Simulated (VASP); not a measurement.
Calculation: PBE GGA, VASP's PBE PAW potentials (set 64) (plane waves; VASP).

Input for VASP

File POSCAR:
```
NaZn35O36
1.0
  4.9323206922  -8.5430313976   0.0000000000
  4.9323206922   8.5430313976   0.0000000000
  0.0000000000   0.0000000000  10.5847753715
Zn O Na
35 36 1
direct
  0.2222220000   0.1111110000   0.2500000000
  0.1111110000   0.2222220000   0.0000000000
  0.2222220000   0.1111110000   0.7500000000
  0.1111110000   0.2222220000   0.5000000000
  0.2222220000   0.4444440000   0.2500000000
  0.1111110000   0.5555560000   0.0000000000
  0.2222220000   0.4444440000   0.7500000000
  0.1111110000   0.5555560000   0.5000000000
  0.2222220000   0.7777780000   0.2500000000
  0.1111110000   0.8888890000   0.0000000000
  0.2222220000   0.7777780000   0.7500000000
  0.1111110000   0.8888890000   0.5000000000
  0.5555560000   0.1111110000   0.2500000000
  0.4444440000   0.2222220000   0.0000000000
  0.5555560000   0.1111110000   0.7500000000
  0.4444440000   0.2222220000   0.5000000000
  0.5555560000   0.4444440000   0.2500000000
  0.4444440000   0.5555560000   0.0000000000
  0.5555560000   0.4444440000   0.7500000000
  0.5555560000   0.7777780000   0.2500000000
  0.4444440000   0.8888890000   0.0000000000
  0.5555560000   0.7777780000   0.7500000000
  0.4444440000   0.8888890000   0.5000000000
  0.8888890000   0.1111110000   0.2500000000
  0.7777780000   0.2222220000   0.0000000000
  0.8888890000   0.1111110000   0.7500000000
  0.7777780000   0.2222220000   0.5000000000
  0.8888890000   0.4444440000   0.2500000000
  0.7777780000   0.5555560000   0.0000000000
  0.8888890000   0.4444440000   0.7500000000
  0.7777780000   0.5555560000   0.5000000000
  0.8888890000   0.7777780000   0.2500000000
  0.7777780000   0.8888890000   0.0000000000
  0.8888890000   0.7777780000   0.7500000000
  0.7777780000   0.8888890000   0.5000000000
  0.2222220000   0.1111110000   0.4410000000
  0.1111110000   0.2222220000   0.1910000000
  0.2222220000   0.1111110000   0.9410000000
  0.1111110000   0.2222220000   0.6910000000
  0.2230370000   0.4445880000   0.4365480000
  0.1111110000   0.5555560000   0.1910000000
  0.2222220000   0.4444440000   0.9410000000
  0.1111110000   0.5555560000   0.6910000000
  0.2222220000   0.7777780000   0.4410000000
  0.1111110000   0.8888890000   0.1910000000
  0.2222220000   0.7777780000   0.9410000000
  0.1111110000   0.8888890000   0.6910000000
  0.5555560000   0.1111110000   0.4410000000
  0.4444440000   0.2222220000   0.1910000000
  0.5555560000   0.1111110000   0.9410000000
  0.4444440000   0.2222220000   0.6910000000
  0.5520270000   0.4441260000   0.4382520000
  0.4444440000   0.5555560000   0.1910000000
  0.5555560000   0.4444440000   0.9410000000
  0.4470010000   0.5578400000   0.6929260000
  0.5553270000   0.7725700000   0.4416310000
  0.4444440000   0.8888890000   0.1910000000
  0.5555560000   0.7777780000   0.9410000000
  0.4444440000   0.8888890000   0.6910000000
  0.8888890000   0.1111110000   0.4410000000
  0.7777780000   0.2222220000   0.1910000000
  0.8888890000   0.1111110000   0.9410000000
  0.7777780000   0.2222220000   0.6910000000
  0.8888890000   0.4444440000   0.4410000000
  0.7777780000   0.5555560000   0.1910000000
  0.8888890000   0.4444440000   0.9410000000
  0.7777780000   0.5555560000   0.6910000000
  0.8888890000   0.7777780000   0.4410000000
  0.7777780000   0.8888890000   0.1910000000
  0.8888890000   0.7777780000   0.9410000000
  0.7777780000   0.8888890000   0.6910000000
  0.4398020000   0.5552580000   0.4992950000
```

### KPOINTS
```
Regular mesh
0
G
  1 1 1
0 0 0
```

### INCAR
```
SYSTEM=NaZn35O36
PREC=Normal; ENCUT=400; LREAL=Auto
LASPH=.True.; ISYM=0; NELECT=641.0
EDIFF=1E-5; NELM=100; NELMIN=4
ALGO=Fast; LMAXMIX=4
ISMEAR=0; SIGMA=0.05
GGA=PE
ISPIN=2; MAGMOM=72*0.0139; NUPDOWN=1
IBRION=2; NSW=60; ISIF=2
EDIFFG=-0.03
LWAVE=.False.; LCHARG=.False.; LORBIT=10
```

POTCAR, in this order: Zn O Na_pv (PBE.64 set). Program: vasp_gam.

The resulting files:

**OSZICAR**
```
...
RMM:   8    -0.320564763419E+03    0.39952E-05   -0.37001E-05  1086   0.127E-02
   3 F= -.32056476E+03 E0= -.32053785E+03  d E =-.876705E+00  mag=     1.0000
       N       E                     dE             d eps       ncg     rms          rms(c)
DAV:   1    -0.320592506023E+03   -0.27739E-01   -0.36418E+01  1592   0.110E+01    0.998E-01
RMM:   2    -0.320650776270E+03   -0.58270E-01   -0.63695E-01  1548   0.156E+00    0.642E-01
RMM:   3    -0.320655080916E+03   -0.43046E-02   -0.80256E-02  1596   0.568E-01    0.364E-01
RMM:   4    -0.320655707647E+03   -0.62673E-03   -0.13967E-02  1823   0.233E-01    0.357E-01
RMM:   5    -0.320654754257E+03    0.95339E-03   -0.27018E-03  1597   0.110E-01    0.187E-01
RMM:   6    -0.320654567356E+03    0.18690E-03   -0.12726E-03  1544   0.709E-02    0.635E-02
RMM:   7    -0.320654596164E+03   -0.28807E-04   -0.26493E-04  1680   0.343E-02    0.393E-02
RMM:   8    -0.320654583211E+03    0.12952E-04   -0.52187E-05  1268   0.155E-02    0.180E-02
RMM:   9    -0.320654580684E+03    0.25268E-05   -0.36665E-05  1054   0.106E-02
   4 F= -.32065458E+03 E0= -.32062726E+03  d E =-.898173E-01  mag=     1.0000
       N       E                     dE             d eps       ncg     rms          rms(c)
DAV:   1    -0.320643191187E+03    0.11392E-01   -0.19790E+01  1608   0.810E+00    0.731E-01
RMM:   2    -0.320674466947E+03   -0.31276E-01   -0.34124E-01  1545   0.114E+00    0.469E-01
RMM:   3    -0.320676806069E+03   -0.23391E-02   -0.43263E-02  1602   0.415E-01    0.266E-01
RMM:   4    -0.320677192207E+03   -0.38614E-03   -0.75149E-03  1798   0.171E-01    0.269E-01
RMM:   5    -0.320676650448E+03    0.54176E-03   -0.15456E-03  1588   0.832E-02    0.136E-01
RMM:   6    -0.320676558027E+03    0.92421E-04   -0.72550E-04  1550   0.529E-02    0.473E-02
RMM:   7    -0.320676574086E+03   -0.16059E-04   -0.14701E-04  1632   0.255E-02    0.285E-02
RMM:   8    -0.320676567987E+03    0.60990E-05   -0.27480E-05  1069   0.113E-02
   5 F= -.32067657E+03 E0= -.32064896E+03  d E =-.111805E+00  mag=     1.0000
       N       E                     dE             d eps       ncg     rms          rms(c)
DAV:   1    -0.320676354475E+03    0.21961E-03   -0.26115E-01  1696   0.928E-01    0.802E-02
RMM:   2    -0.320676793350E+03   -0.43887E-03   -0.47260E-03  1546   0.134E-01    0.525E-02
RMM:   3    -0.320676824744E+03   -0.31394E-04   -0.59246E-04  1603   0.487E-02    0.319E-02
RMM:   4    -0.320676829607E+03   -0.48634E-05   -0.10875E-04  1537   0.207E-02    0.312E-02
RMM:   5    -0.320676822430E+03    0.71774E-05   -0.23123E-05   964   0.102E-02
   6 F= -.32067682E+03 E0= -.32064917E+03  d E =-.112059E+00  mag=     1.0000
       N       E                     dE             d eps       ncg     rms          rms(c)
DAV:   1    -0.320670206036E+03    0.66236E-02   -0.10305E+01  1576   0.580E+00    0.589E-01
RMM:   2    -0.320692224924E+03   -0.22019E-01   -0.23675E-01  1563   0.938E-01    0.350E-01
RMM:   3    -0.320693882089E+03   -0.16572E-02   -0.29982E-02  1624   0.356E-01    0.191E-01
RMM:   4    -0.320694144547E+03   -0.26246E-03   -0.47034E-03  1831   0.135E-01    0.209E-01
RMM:   5    -0.320693760575E+03    0.38397E-03   -0.80590E-04  1575   0.637E-02    0.105E-01
RMM:   6    -0.320693697082E+03    0.63493E-04   -0.40937E-04  1550   0.379E-02    0.512E-02
RMM:   7    -0.320693701844E+03   -0.47621E-05   -0.10297E-04  1482   0.205E-02    0.329E-02
RMM:   8    -0.320693697168E+03    0.46762E-05   -0.21775E-05  1047   0.990E-03
   7 F= -.32069370E+03 E0= -.32066641E+03  d E =-.168747E-01  mag=     1.0000
       N       E                     dE             d eps       ncg     rms          rms(c)
DAV:   1    -0.320688323265E+03    0.53786E-02   -0.34256E+00  1592   0.334E+00    0.338E-01
RMM:   2    -0.320695742158E+03   -0.74189E-02   -0.79589E-02  1564   0.543E-01    0.206E-01
RMM:   3    -0.320696282097E+03   -0.53994E-03   -0.99269E-03  1612   0.206E-01    0.110E-01
RMM:   4    -0.320696372505E+03   -0.90407E-04   -0.17190E-03  1809   0.795E-02    0.117E-01
RMM:   5    -0.320696260778E+03    0.11173E-03   -0.27053E-04  1584   0.362E-02    0.624E-02
RMM:   6    -0.320696238668E+03    0.22111E-04   -0.12690E-04  1418   0.210E-02    0.305E-02
RMM:   7    -0.320696240305E+03   -0.16376E-05   -0.33016E-05  1114   0.117E-02
   8 F= -.32069624E+03 E0= -.32066916E+03  d E =-.194179E-01  mag=     1.0000
       N       E                     dE             d eps       ncg     rms          rms(c)
DAV:   1    -0.320694104738E+03    0.21339E-02   -0.24230E+00  1608   0.293E+00    0.284E-01
RMM:   2    -0.320699321614E+03   -0.52169E-02   -0.55804E-02  1544   0.479E-01    0.187E-01
RMM:   3    -0.320699710688E+03   -0.38907E-03   -0.72159E-03  1575   0.181E-01    0.994E-02
RMM:   4    -0.320699784990E+03   -0.74301E-04   -0.11379E-03  1776   0.698E-02    0.117E-01
RMM:   5    -0.320699678934E+03    0.10606E-03   -0.21338E-04  1573   0.343E-02    0.553E-02
RMM:   6    -0.320699661600E+03    0.17333E-04   -0.98285E-05  1412   0.200E-02    0.314E-02
RMM:   7    -0.320699663689E+03   -0.20881E-05   -0.34594E-05  1101   0.115E-02
   9 F= -.32069966E+03 E0= -.32067277E+03  d E =-.342338E-02  mag=     1.0000
       N       E                     dE             d eps       ncg     rms          rms(c)
DAV:   1    -0.320698680444E+03    0.98116E-03   -0.56532E-01  1672   0.142E+00    0.146E-01
RMM:   2    -0.320699909164E+03   -0.12287E-02   -0.13182E-02  1542   0.233E-01    0.949E-02
RMM:   3    -0.320700007105E+03   -0.97942E-04   -0.17355E-03  1572   0.890E-02    0.495E-02
RMM:   4    -0.320700027231E+03   -0.20126E-04   -0.28230E-04  1731   0.353E-02    0.573E-02
RMM:   5    -0.320700002085E+03    0.25146E-04   -0.55585E-05  1278   0.174E-02    0.269E-02
RMM:   6    -0.320699998361E+03    0.37240E-05   -0.20928E-05   962   0.979E-03
  10 F= -.32070000E+03 E0= -.32067321E+03  d E =-.375806E-02  mag=     1.0000
       N       E                     dE             d eps       ncg     rms          rms(c)
DAV:   1    -0.320699661057E+03    0.34103E-03   -0.14569E+00  1616   0.229E+00    0.171E-01
RMM:   2    -0.320701616660E+03   -0.19556E-02   -0.21071E-02  1541   0.302E-01    0.106E-01
RMM:   3    -0.320701756007E+03   -0.13935E-03   -0.27172E-03  1576   0.113E-01    0.600E-02
RMM:   4    -0.320701768670E+03   -0.12663E-04   -0.38129E-04  1705   0.432E-02    0.551E-02
RMM:   5    -0.320701748713E+03    0.19957E-04   -0.74895E-05  1422   0.201E-02    0.359E-02
RMM:   6    -0.320701741794E+03    0.69191E-05   -0.35434E-05  1091   0.118E-02
  11 F= -.32070174E+03 E0= -.32067504E+03  d E =-.174343E-02  mag=     1.0000
       N       E                     dE             d eps       ncg     rms          rms(c)
DAV:   1    -0.320700671089E+03    0.10776E-02   -0.99954E-01  1600   0.190E+00    0.147E-01
RMM:   2    -0.320702013905E+03   -0.13428E-02   -0.14489E-02  1540   0.252E-01    0.901E-02
RMM:   3    -0.320702112922E+03   -0.99017E-04   -0.18767E-03  1581   0.943E-02    0.517E-02
RMM:   4    -0.320702127139E+03   -0.14217E-04   -0.27818E-04  1681   0.369E-02    0.499E-02
RMM:   5    -0.320702109452E+03    0.17687E-04   -0.53666E-05  1287   0.168E-02    0.300E-02
RMM:   6    -0.320702104748E+03    0.47042E-05   -0.24810E-05  1009   0.988E-03
  12 F= -.32070210E+03 E0= -.32067548E+03  d E =-.210639E-02  mag=     1.0000
       N       E                     dE             d eps       ncg     rms          rms(c)
DAV:   1    -0.320701413073E+03    0.69638E-03   -0.13291E+00  1624   0.217E+00    0.151E-01
RMM:   2    -0.320703008810E+03   -0.15957E-02   -0.17098E-02  1545   0.273E-01    0.885E-02
RMM:   3    -0.320703138160E+03   -0.12935E-03   -0.22730E-03  1596   0.103E-01    0.560E-02
RMM:   4    -0.320703152571E+03   -0.14412E-04   -0.35085E-04  1712   0.399E-02    0.533E-02
RMM:   5    -0.320703131886E+03    0.20685E-04   -0.60344E-05  1328   0.175E-02    0.310E-02
RMM:   6    -0.320703125718E+03    0.61685E-05   -0.32159E-05  1063   0.115E-02
  13 F= -.32070313E+03 E0= -.32067642E+03  d E =-.102097E-02  mag=     1.0000
```

**OUTCAR**
```
------------------------ aborting loop because EDIFF is reached ----------------------------------------
  FORCE on cell =-STRESS in cart. coord.  units (eV):
  Direction    XX          YY          ZZ          XY          YZ          ZX
  --------------------------------------------------------------------------------------
  Total      -35.9572930    -35.4453569    -37.5619221     -0.0092888     -0.0033044      0.0080177
  in kB      -64.5836552    -63.6641559    -67.4657635     -0.0166838     -0.0059351      0.0144007
  external PRESSURE =     -65.2378582 kB  Pullay stress =       0.0000000 kB
  volume of cell :      892.02
      direct lattice vectors                 reciprocal lattice vectors
     4.932320692 -8.543031398  0.000000000     0.101372160 -0.058527234  0.000000000
     4.932320692  8.543031398  0.000000000     0.101372160  0.058527234  0.000000000
     0.000000000  0.000000000 10.584775371     0.000000000  0.000000000  0.094475316
  FREE ENERGIE OF THE ION-ELECTRON SYSTEM (eV)
  ---------------------------------------------------
  free  energy   TOTEN  =      -320.7031257180 eV

  energy  without entropy=     -320.6497069675  energy(sigma->0) =     -320.67641634

 total charge

# of ion       s       p       d       tot
------------------------------------------
    1        0.438   0.453   9.877  10.768
    2        0.440   0.458   9.879  10.778
    3        0.438   0.452   9.878  10.768
    4        0.447   0.472   9.874  10.794
    5        0.442   0.460   9.874  10.776
    6        0.440   0.458   9.879  10.778
    7        0.443   0.462   9.875  10.780
    8        0.447   0.472   9.874  10.793
    9        0.438   0.452   9.877  10.767
   10        0.438   0.452   9.879  10.769
   11        0.438   0.452   9.878  10.768
   12        0.440   0.454   9.876  10.769
   13        0.438   0.452   9.877  10.766
   14        0.440   0.458   9.879  10.778
   15        0.439   0.453   9.878  10.770
   16        0.447   0.472   9.874  10.794
   17        0.442   0.460   9.874  10.776
   18        0.432   0.439   9.873  10.745
   19        0.443   0.462   9.875  10.780
   20        0.442   0.460   9.874  10.775
   21        0.440   0.458   9.879  10.777
   22        0.443   0.462   9.875  10.780
   23        0.447   0.472   9.874  10.793
   24        0.438   0.452   9.877  10.766
   25        0.437   0.452   9.879  10.768
   26        0.439   0.453   9.878  10.770
   27        0.437   0.452   9.874  10.763
   28        0.438   0.452   9.877  10.766
   29        0.440   0.458   9.879  10.777
   30        0.439   0.453   9.878  10.769
   31        0.447   0.471   9.874  10.793
   32        0.438   0.453   9.877  10.767
   33        0.440   0.458   9.879  10.778
   34        0.438   0.453   9.878  10.768
   35        0.448   0.472   9.874  10.794
   36        1.573   3.440   0.000   5.013
   37        1.573   3.447   0.000   5.020
   38        1.572   3.448   0.000   5.020
   39        1.572   3.443   0.000   5.015
   40        1.574   3.456   0.000   5.030
   41        1.573   3.447   0.000   5.020
   42        1.573   3.446   0.000   5.020
   43        1.572   3.443   0.000   5.015
   44        1.573   3.441   0.000   5.013
   45        1.573   3.446   0.000   5.018
   46        1.572   3.448   0.000   5.020
   47        1.572   3.446   0.000   5.019
   48        1.576   3.444   0.000   5.020
   49        1.573   3.447   0.000   5.020
   50        1.572   3.448   0.000   5.020
   51        1.572   3.443   0.000   5.015
   52        1.574   3.455   0.000   5.030
   53        1.573   3.432   0.000   5.005
   54        1.573   3.446   0.000   5.020
   55        1.572   3.459   0.000   5.031
   56        1.574   3.455   0.000   5.030
   57        1.573   3.447   0.000   5.020
   58        1.573   3.446   0.000   5.020
   59        1.572   3.443   0.000   5.015
   60        1.576   3.444   0.000   5.020
   61        1.572   3.446   0.000   5.018
   62        1.572   3.448   0.000   5.020
   63        1.572   3.447   0.000   5.019
   64        1.576   3.444   0.000   5.020
   65        1.573   3.447   0.000   5.019
   66        1.572   3.448   0.000   5.020
   67        1.572   3.443   0.000   5.015
   68        1.573   3.441   0.000   5.013
   69        1.573   3.447   0.000   5.020
   70        1.572   3.448   0.000   5.020
   71        1.572   3.443   0.000   5.015
   72        0.071   6.013   0.000   6.084
--------------------------------------------------
tot         72.119 146.099 345.676 563.893

 magnetization (x)

# of ion       s       p       d       tot
------------------------------------------
    1       -0.001  -0.000   0.006   0.005
    2       -0.001  -0.000   0.005   0.004
    3       -0.001  -0.000   0.005   0.004
    4       -0.001  -0.000   0.012   0.010
    5       -0.001  -0.001   0.010   0.008
    6       -0.001  -0.000   0.005   0.004
    7       -0.001  -0.000   0.008   0.007
    8       -0.001  -0.000   0.012   0.010
    9       -0.001  -0.000   0.006   0.005
...
```
(Selected blocks of OUTCAR.)

File CONTCAR:
```
NaZn35O36
   1.00000000000000
     4.9323206922000002   -8.5430313976000001    0.0000000000000000
     4.9323206922000002    8.5430313976000001    0.0000000000000000
     0.0000000000000000    0.0000000000000000   10.5847753714999993
  Zn              O               Na
    35    36     1
Direct
     0.2222154674752761    0.1111956481843466    0.2509430524277333
     0.1103981512913354    0.2208391559607917    0.0002397963541089
     0.2223570798592467    0.1113131813446155    0.7502752542550840
     0.1097097262375850    0.2222303123920692    0.5000236942092547
     0.2202499453678222    0.4434638613188547    0.2490950220619028
     0.1103329880639519    0.5561942161418811    0.0002041301470747
     0.2221245482615708    0.4444487360920473    0.7526388682196685
     0.1097520776375733    0.5541359328180130    0.5000394662335177
     0.2223214185538938    0.7776555609526205    0.2509296206211185
     0.1111397087696754    0.8888750424996549    0.0012571139005238
     0.2224700575954344    0.7777594071622329    0.7503229902460097
     0.1111390257693850    0.8887821607459250    0.5010040845741101
     0.5553361392108300    0.1109813922983134    0.2508523785291860
     0.4438454109716478    0.2209524776680004    0.0003764624091078
     0.5561323270487052    0.1114164508826715    0.7504085847899007
     0.4456880644512755    0.2223779692646486    0.5001473097619746
     0.5561905637630238    0.4435119438739924    0.2494010774161576
     0.4444974171632065    0.5556578559710806    0.9983023676228361
     0.5555809168492818    0.4444643187460823    0.7525926499865804
     0.5563838685030891    0.7792680783208673    0.2494777345030542
     0.4439125790779831    0.8896008798034866    0.0005502185013460
     0.5557040926191630    0.7779087686108928    0.7526188959126662
     0.4458238566594935    0.8899096361259200    0.5001873265808860
     0.8889290791735858    0.1109308414350032    0.2508945449604073
     0.7777731779087779    0.2222511065070839    0.0010552930880400
     0.8887334894043898    0.1114615675406416    0.7502930891218850
     0.7776864346531804    0.2221468676310428    0.4988026248992757
     0.8889601040148933    0.4446977271132992    0.2508680653474831
     0.7790348439585391    0.5561270720126137    0.0004407547196838
     0.8886328496746784    0.4439392072458657    0.7502176749096283
     0.7770754143641648    0.5541738584591821    0.5001177863060584
     0.8888059795909203    0.7777339820571474    0.2509512974479637
     0.7791341570366994    0.8896202707248816    0.0004726709364761
     0.8888134720298628    0.7776624794388479    0.7504885580175523
     0.7772413133188064    0.8895748597384954    0.5002923916457072
     0.2220996633529781    0.1110377315036577    0.4413542267887490
     0.1101858786998480    0.2199863527090841    0.1889682880708968
     0.2219015195691461    0.1103586385931947    0.9396345408898086
     0.1109969188353254    0.2221979929076990    0.6903304096853158
     0.1986713196079328    0.4326494010035691    0.4328267676295200
     0.1102052988643567    0.5568548582735975    0.1889158284404002
     0.2197915510566893    0.4432102405831781    0.9435267559388201
     0.1109362445496939    0.5555430395374396    0.6903713314836143
     0.2222600780301661    0.7777030603690586    0.4413853780237271
     0.1111252038180371    0.8888488958204862    0.1909828285990325
     0.2219917969456021    0.7781906266259334    0.9396823008572170
     0.1111464961341536    0.8888823328268032    0.6904370428841712
     0.5554508886096302    0.1110250541646391    0.4401135513569812
     0.4430355466354018    0.2200862074532672    0.1890977098393028
     0.5561539207468348    0.1114031214359406    0.9396516388977882
     0.4445887939009899    0.2221388074518055    0.6904678624474238
     0.5664162433405044    0.4329551905612923    0.4331534021416873
     0.4441911822099063    0.5554325191730559    0.1906004487134271
     0.5567299622143312    0.4432577980276295    0.9434964231571997
     0.4444407285984694    0.5556183283935429    0.7122984873787624
     0.5668149160306699    0.8001740007016168    0.4332886621567817
     0.4432069827575713    0.8895976437177101    0.1892049999171116
     0.5568756605091840    0.7802591721863831    0.9434883246777048
     0.4446816719458211    0.8891752496553780    0.6904786456324409
     0.8885018755062469    0.1107260119911722    0.4401464941799555
     0.7777739305936898    0.2222547564758038    0.1905621155531124
     0.8885721319881404    0.1114065073474509    0.9395426461555437
     0.7777941309839885    0.2222274001669744    0.6892397628463226
     0.8885289741589349    0.4443899099017051    0.4400843386020389
     0.7797038684644858    0.5568822487494596    0.1891424526530676
     0.8885206344974642    0.4438263395395986    0.9394954479221920
     0.7778566231624919    0.5555489638859556    0.6904458992058548
     0.8888789623642290    0.7777113045217722    0.4413978482965060
     0.7798014189956107    0.8896099431356387    0.1891512036231109
     0.8896209168294565    0.7781182519506791    0.9397845643028393
     0.7779658715343214    0.8890813447841694    0.6905475844309755
     0.4434284476287449    0.5549719267905499    0.5005729359567100
```

At this cut-off the stress carries a Pulay error, which pulls relaxed volumes low. The cell is charged, with a uniform compensating background, so its total energy and pressure are not those of an isolated defect. The supercell is sampled at Γ alone, which is coarse: total energies, pressure and levels can be off, energies of defects by several tenths of an eV.

The cell is a supercell with a defect, built from ZnO (wurtzite): Na_Zn, charge +2. Na on a Zn site is an acceptor, so this charge means three holes in the valence band, not a usual charge state of the defect. In this PBE run the spin density spreads thinly over the oxygens, and the total moment was held at 1 μB; other spin states were not tried here.
